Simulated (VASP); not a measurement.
# MoIBr (2H MoBrI monolayer) in VASP: notebook

Runs on MoIBr (2H MoBrI monolayer). Level: PBE. Tasks: single point.

All numbers are computed with VASP 6.6.1; they aren't measurements. Logs are shortened: lines on timing, memory, paths and dates and some standing lists are left out, and cuts for length are marked.

### 1 The cell of the first run

The cell holds a slab with vacuum, 3 atoms: a = 3.737 Å, b = 3.737 Å, c = 16.670 Å, α = 90.00°, β = 90.00°, γ = 120.00°.

### 2 Single point, PBE, collinear spin, ferromagnetic start

File INCAR:

```
SYSTEM = MoIBr
  ALGO = Normal
  EDIFF = 1E-6
  ENCUT = 520
  GGA = PE
  ISIF = 2
  ISMEAR = -1
  ISPIN = 2
  LASPH = .True.
  LCHARG = .True.
  LELF = .True.
  LMAXMIX = 4
  LORBIT = 11
  LREAL = .False.
  LVHAR = .True.
  LWAVE = .False.
  MAGMOM = 2 0 0
  NBANDS = 25
  NELM = 150
  PREC = Accurate
  SIGMA = 0.05
```

File KPOINTS:

```
k-points
0
Gamma
  7 7 1
  0 0 0
```

File POSCAR:

```
MoIBr
1.0
    3.7369371065      0.0000000000      0.0000000000
   -1.8684685532      3.2362824665      0.0000000000
    0.0000000000      0.0000000000     16.6700000000
Mo Br I
1 1 1
Direct
    0.0000000000      0.0000000000      0.4971857068
    0.3333333333      0.6666666667      0.6049040479
    0.3333333333      0.6666666667      0.3979102453
```

Potentials or basis: VASP PAW PBE potentials, release 64 (Mo_sv, Br, I).

Run with:

```
cat potpaw_PBE.64/Mo_sv/POTCAR potpaw_PBE.64/Br/POTCAR potpaw_PBE.64/I/POTCAR > POTCAR
mpirun -np 1 vasp_std > vasp.out
```

OUTCAR:

```text
SYSTEM = MoIBr
   EDIFF = 1E-6
   ENCUT = 520
   GGA = PE
   ISIF = 2
   ISMEAR = -1
   ISPIN = 2
   LASPH = .True.
   LORBIT = 11
   LREAL = .False.
   NELM = 150
   PREC = Accurate

 ion  position               nearest neighbor table
   1  0.000  0.000  0.497-   3 2.72   3 2.72   3 2.72   2 2.81   2 2.81   2 2.81
   2  0.333  0.667  0.605-   1 2.81   1 2.81   1 2.81
   3  0.333  0.667  0.398-   1 2.72   1 2.72   1 2.72

  LATTYP: Found a hexagonal cell.
 ALAT       =     3.7369371065
 C/A-ratio  =     4.4608725073

  Lattice vectors:

 A1 = (   3.7369371065,   0.0000000000,   0.0000000000)
 A2 = (  -1.8684685532,   3.2362824665,   0.0000000000)
 A3 = (   0.0000000000,   0.0000000000,  16.6700000000)

Analysis of symmetry for initial positions (statically):
=====================================================================
 Subroutine PRICEL returns:
 Original cell was already a primitive cell.

 Routine SETGRP: Setting up the symmetry group for a
 hexagonal supercell.

 Subroutine GETGRP returns: Found  6 space group operations
 (whereof  6 operations were pure point group operations)
 out of a pool of 24 trial point group operations.

The static configuration has the point symmetry C_3v.

Analysis of symmetry for dynamics (positions and initial velocities):
=====================================================================
 Subroutine PRICEL returns:
 Original cell was already a primitive cell.

 Routine SETGRP: Setting up the symmetry group for a
 hexagonal supercell.

 Subroutine GETGRP returns: Found  6 space group operations
 (whereof  6 operations were pure point group operations)
 out of a pool of 24 trial point group operations.

The dynamic configuration has the point symmetry C_3v.

Analysis of structural, dynamic, and magnetic symmetry:
=====================================================================
 Subroutine PRICEL returns:
 Original cell was already a primitive cell.

 Routine SETGRP: Setting up the symmetry group for a
 hexagonal supercell.

 Subroutine GETGRP returns: Found  6 space group operations
 (whereof  6 operations were pure point group operations)
 out of a pool of 24 trial point group operations.

The overall configuration has the point symmetry C_3v.

 Subroutine INISYM returns: Found  6 space group operations
 (whereof  6 operations are pure point group operations),
 and found     1 'primitive' translations

----------------------------------------------------------------------------------------

                                     Primitive cell

  volume of cell :     201.6034

  direct lattice vectors                    reciprocal lattice vectors
     3.736937107  0.000000000  0.000000000     0.267598831  0.154498257  0.000000000
    -1.868468553  3.236282467  0.000000000     0.000000000  0.308996514  0.000000000
     0.000000000  0.000000000 16.670000000     0.000000000  0.000000000  0.059988002

  length of vectors
     3.736937107  3.736937106 16.670000000     0.308996514  0.308996514  0.059988002

  position of ions in fractional coordinates (direct lattice)
     0.000000000  0.000000000  0.497185707
     0.333333333  0.666666667  0.604904048
     0.333333333  0.666666667  0.397910245

  ion indices of the primitive-cell ions
   primitive index   ion index
                 1           1
                 2           2
                 3           3

----------------------------------------------------------------------------------------

 KPOINTS: k-points

Automatic generation of k-mesh.
 Grid dimensions read from file:
 generate k-points for:    7    7    1

 Generating k-lattice:

  Cartesian coordinates                     Fractional coordinates (reciprocal lattice)
     0.038228404  0.022071180  0.000000000     0.142857143  0.000000000  0.000000000
     0.000000000  0.044142359  0.000000000     0.000000000  0.142857143  0.000000000
     0.000000000  0.000000000  0.059988002     0.000000000  0.000000000  1.000000000

  Length of vectors
     0.044142359  0.044142359  0.059988002

  Shift w.r.t. Gamma in fractional coordinates (k-lattice)
     0.000000000  0.000000000  0.000000000

 Subroutine IBZKPT returns following result:
 ===========================================

 Found      8 irreducible k-points:

 Following reciprocal coordinates:
            Coordinates               Weight
  0.000000  0.000000  0.000000      1.000000
  0.142857  0.000000  0.000000      6.000000
  0.285714  0.000000  0.000000      6.000000
  0.428571  0.000000  0.000000      6.000000
  0.142857  0.142857  0.000000      6.000000
  0.285714  0.142857  0.000000     12.000000
  0.428571  0.142857  0.000000      6.000000
  0.285714  0.285714  0.000000      6.000000
   k-points           NKPTS =      8   k-points in BZ     NKDIM =      8   number of bands    NBANDS=     25
   number of dos      NEDOS =    301   number of ions     NIONS =      3
   total plane-waves  NPLWV =  98784
   dimension x,y,z NGX =    28 NGY =   28 NGZ =  126
   dimension x,y,z NGXF=    56 NGYF=   56 NGZF=  252
   ions per type =               1   1   1
   NGX,Y,Z   is equivalent  to a cutoff of  12.46, 12.46, 12.57 a.u.
   NGXF,Y,Z  is equivalent  to a cutoff of  24.91, 24.91, 25.13 a.u.
 SYSTEM =  MoIBr
   PREC   = accura    normal or accurate (medium, high low for compatibility)
   ISTART =      0    job   : 0-new  1-cont  2-samecut
   ICHARG =      2    charge: 1-file 2-atom 10-const
   ISPIN  =      2    spin polarized calculation?
   LNONCOLLINEAR =      F non collinear calculations
   LSORBIT =      F    spin-orbit coupling
   LASPH  =      T    aspherical Exc in radial PAW
   ENCUT  =  520.0 eV  38.22 Ry    6.18 a.u.   6.95  6.95 31.00*2*pi/ulx,y,z
   NELM   =    150;   NELMIN=  2; NELMDL= -5     # of ELM steps
   EDIFF  = 0.1E-05   stopping-criterion for ELM
   LREAL  =      F    real-space projection
   EDIFFG = 0.1E-04   stopping-criterion for IOM
   NSW    =      0    number of steps for IOM
   IBRION =     -1    ionic relax: 0-MD 1-quasi-New 2-CG
   NFREE  =      0    steps in history (QN), initial steepest desc. (CG)
   ISIF   =      2    stress and relaxation
   ISYM   =      2    0-nonsym 1-usesym 2-fastsym
   POTIM  = 0.5000    time-step for ionic-motion
   TEBEG  =    0.0;   TEEND  =   0.0 temperature during run
   PSTRESS=    0.0 pullay stress
   NELECT =      28.0000    total number of electrons
   NUPDOWN=      -1.0000    fix difference up-down
   EMIN   =  10.00;   EMAX   =-10.00  energy-range for DOS
   EFERMI =   0.00;   METHOD = LEGACY
   ISMEAR =    -1;   SIGMA  =   0.05  broadening in eV -4-tet -1-fermi 0-gaus
   EFERMI_NEDOS =   21; number of points for ismear=-14 and -15
   IALGO  =     38    algorithm
   IMIX   =      4    mixing-type and parameters
     AMIX     =   0.40;   BMIX     =  1.00
     AMIX_MAG =   1.60;   BMIX_MAG =  1.00
  volume/ion in A,a.u.               =      67.20       453.50
  Fermi-wavevector in a.u.,A,eV,Ry     =   0.847803  1.602115  9.779457  0.718770
  Thomas-Fermi vector in A             =   1.963366
   LORBIT       =     11    0 simple, 1 ext, 2 COOP (PROOUT), +10 PAW based schemes
   GGA     = PE    functional components
   LHFCALC =     F    Hartree Fock is set to
   AEXX    =    0.0000 exact exchange contribution
   IVDW    =     0    specifies the selected vdW correction
   LEPSILON=     F    determine dielectric tensor
   LRPA    =     F    only Hartree local field effects (RPA)
 spin polarized calculation
  energy-cutoff  :      520.00
  volume of cell :      201.60
 maximum number of plane-waves:      5448
 NGX is ok and might be reduce to    28
   NGX = 13   NGY = 13   NGZ = 61

 number of electron      27.9999996 magnetization       1.9992417

 Free energy of the ion-electron system (eV)
  ---------------------------------------------------
  ext. energy  EPLUGINS =         0.00000000
  ---------------------------------------------------
  free energy    TOTEN  =       -13.31021944 eV

  energy without entropy =      -13.29741980  energy(sigma->0) =      -13.30381962

 E-fermi :   0.4553     XC(G=0):  -4.4790

 val. band max:        0.4377753076   @ k =   0.2857   0.2857   0.0000
 cond. band min:       0.4831845575   @ k =   0.1429   0.1429   0.0000
 fundamental gap:      0.0454092498
 Fermi energy:         0.4552879786

 spin component 1

 k-point     1 :       0.0000    0.0000    0.0000
  band No.  band energies     occupation
      1     -61.4815      1.00000
      2     -35.7423      1.00000
      3     -35.5915      1.00000
      4     -35.5915      1.00000
      5     -16.0955      1.00000
      6     -14.9794      1.00000
[... 17 lines left out ...]
     24       7.3958      0.00000
     25       7.3958      0.00000
[... 172 lines left out ...]
      2     -35.7267      1.00000
      3     -35.6472      1.00000
      4     -35.6267      1.00000
      5     -15.5780      1.00000
      6     -14.1219      1.00000
[... 17 lines left out ...]
     24       7.8840      0.00000
     25       8.0627      0.00000
 Fermi energy:         0.4552879786

 spin component 2

 k-point     1 :       0.0000    0.0000    0.0000
  band No.  band energies     occupation
      1     -60.3596      1.00000
      2     -34.6777      1.00000
      3     -34.2748      1.00000
      4     -34.2748      1.00000
      5     -15.9839      1.00000
      6     -14.9701      1.00000
[... 17 lines left out ...]
     24       7.6417      0.00000
     25       7.6417      0.00000
[... 173 lines left out ...]
      3     -34.3337      1.00000
      4     -34.3115      1.00000
      5     -15.4590      1.00000
      6     -14.1285      1.00000
[... 17 lines left out ...]
     24       8.0338      0.00000
     25       8.1819      0.00000

------------------------ aborting loop because EDIFF is reached ----------------------------------------

  FORCE on cell =-STRESS in cart. coord.  units (eV):
  Direction    XX          YY          ZZ          XY          YZ          ZX
  --------------------------------------------------------------------------------------
  -------------------------------------------------------------------------------------
  Total       -0.0218876     -0.0218876     -0.0423324     -0.0000000      0.0000000     -0.0000000
  in kB       -0.1739443     -0.1739443     -0.3364231     -0.0000000      0.0000000     -0.0000000
  external PRESSURE =      -0.2281039 kB  Pullay stress =       0.0000000 kB

 VOLUME and BASIS-vectors are now :
 -----------------------------------------------------------------------------
  energy-cutoff  :      520.00
  volume of cell :      201.60
      direct lattice vectors                 reciprocal lattice vectors
     3.736937107  0.000000000  0.000000000     0.267598831  0.154498257  0.000000000
    -1.868468553  3.236282467  0.000000000     0.000000000  0.308996514  0.000000000
     0.000000000  0.000000000 16.670000000     0.000000000  0.000000000  0.059988002

 POSITION                                       TOTAL-FORCE (eV/Angst)
 -----------------------------------------------------------------------------------
      0.00000      0.00000      8.28809         0.000000      0.000000     -0.019610
     -0.00000      2.15752     10.08375         0.000000      0.000000      0.002558
     -0.00000      2.15752      6.63316        -0.000000     -0.000000      0.017052
 -----------------------------------------------------------------------------------
    total drift:                                0.000000     -0.000000     -0.000475

  FREE ENERGIE OF THE ION-ELECTRON SYSTEM (eV)
  ---------------------------------------------------
  free  energy   TOTEN  =       -13.3102194399 eV

  energy  without entropy=      -13.2974198049  energy(sigma->0) =      -13.30381962

 total charge

# of ion       s       p       d       tot
------------------------------------------
    1        2.191   6.084   3.958  12.233
    2        1.615   3.196   0.030   4.841
    3        1.506   2.743   0.077   4.326
--------------------------------------------------
tot          5.313  12.023   4.065  21.400

 magnetization (x)

# of ion       s       p       d       tot
------------------------------------------
    1        0.021   0.013   1.680   1.715
    2        0.008   0.092   0.005   0.105
    3       -0.002  -0.053   0.013  -0.041
--------------------------------------------------
tot          0.028   0.053   1.699   1.779
```

Run time: 2.1 min. Hardware: 1 thread of AMD EPYC 9R45 (Zen 5), shared host; peak memory 0.37 GiB.

What came out:

| Item | Value |
| --- | --- |
| Free energy | -13.3102 eV |
| Largest force | 0.020 eV/Å |
| Band gap on the k mesh | 0.05 eV, indirect (least direct gap 0.46 eV) |
| Net moment | 2.00 μB per cell |
| Site moments | Mo +1.72; Br +0.10; I -0.04 μB |
| Valence electrons inside the program's atomic spheres | Mo 12.23; Br 4.84; I 4.33 |

Forces on the atoms (eV/Å):
```
Mo   0.000  0.000 -0.020
Br   0.000  0.000  0.003
I    0.000  0.000  0.017
```

Levels at points of the mesh, in eV from the valence-band top:
Spin up:
```csv
k point,band 11,band 12,band 13,band 14,band 15,band 16,band 17,band 18,band 19,band 20
"(0.00, 0.00, 0.00)",-3.55,-3.55,-1.68,-0.65,-0.65,0.41,0.41,1.87,3.04,3.58
```
Spin down:
```
           k point  band 11  band 12  band 13  band 14  band 15  band 16
(0.00, 0.00, 0.00)    -3.24    -3.24    -0.65     0.38     0.38     1.04
```

Caveat: spin-orbit coupling is left out, which moves the levels of the heavy elements.

### 3 Single point, PBE, collinear spin, ferromagnetic start

File INCAR:

```
PREC = Accurate
ENCUT = 520
EDIFF = 1E-6
ISMEAR = -1
SIGMA = 0.05
LREAL = F
LASPH = T
NELM = 150
ALGO = Normal
ISIF = 2
LWAVE = F
LCHARG = T
ISPIN = 2
MAGMOM = 2 0 0
LORBIT = 11
LMAXMIX = 4
GGA = PE
LELF = T
LVHAR = T
NBANDS = 25
```

File KPOINTS:

```
regular mesh
0
Gamma
  7 7 1
```

File POSCAR:

```
MoIBr
1.0
    3.7372927933      0.0000000000      0.0000000000
   -1.8686463966      3.2365905003      0.0000000000
    0.0000000000      0.0000000000     16.6700000000
Mo Br I
1 1 1
Direct
    0.0000000000      0.0000000000      0.4971225024
    0.3333333333      0.6666666667      0.6048384568
    0.3333333333      0.6666666667      0.3980390408
```

Potentials or basis: VASP PAW PBE potentials, release 64 (Mo_sv, Br, I).

Run with:

```
cat potpaw_PBE.64/Mo_sv/POTCAR potpaw_PBE.64/Br/POTCAR potpaw_PBE.64/I/POTCAR > POTCAR
mpirun -np 1 vasp_std > vasp.out
```

It took 2.1 min on 1 thread of AMD EPYC 9R45 (Zen 5), shared host; peak memory 0.37 GiB.

It converged, with:

| Quantity | Value |
| --- | --- |
| Free energy | -13.3103 eV |
| Largest force | 0.013 eV/Å |
| Band gap on the k mesh | 0.05 eV, indirect (least direct gap 0.47 eV) |
| Net moment | 2.00 μB per cell |
| Site moments | Mo +1.72; Br +0.11; I -0.04 μB |
| Valence electrons inside the program's atomic spheres | Mo 12.23; Br 4.84; I 4.33 |

Forces in eV/Å, atoms in the order of the input:
```
Mo   0.000  0.000 -0.013
Br   0.000  0.000  0.012
I    0.000  0.000  0.001
```

Levels at points of the mesh, in eV from the valence-band top:
Spin up:
| k point | band 13 | band 14 | band 15 | band 16 | band 17 | band 18 |
| --- | --- | --- | --- | --- | --- | --- |
| (0.00, 0.00, 0.00) | -1.67 | -0.65 | -0.65 | 0.42 | 0.42 | 1.87 |
Spin down:
```csv
k point,band 11,band 12,band 13,band 14,band 15,band 16
"(0.00, 0.00, 0.00)",-3.24,-3.24,-0.65,0.38,0.38,1.05
```

Caveat: spin-orbit coupling is left out, which moves the levels of the heavy elements.
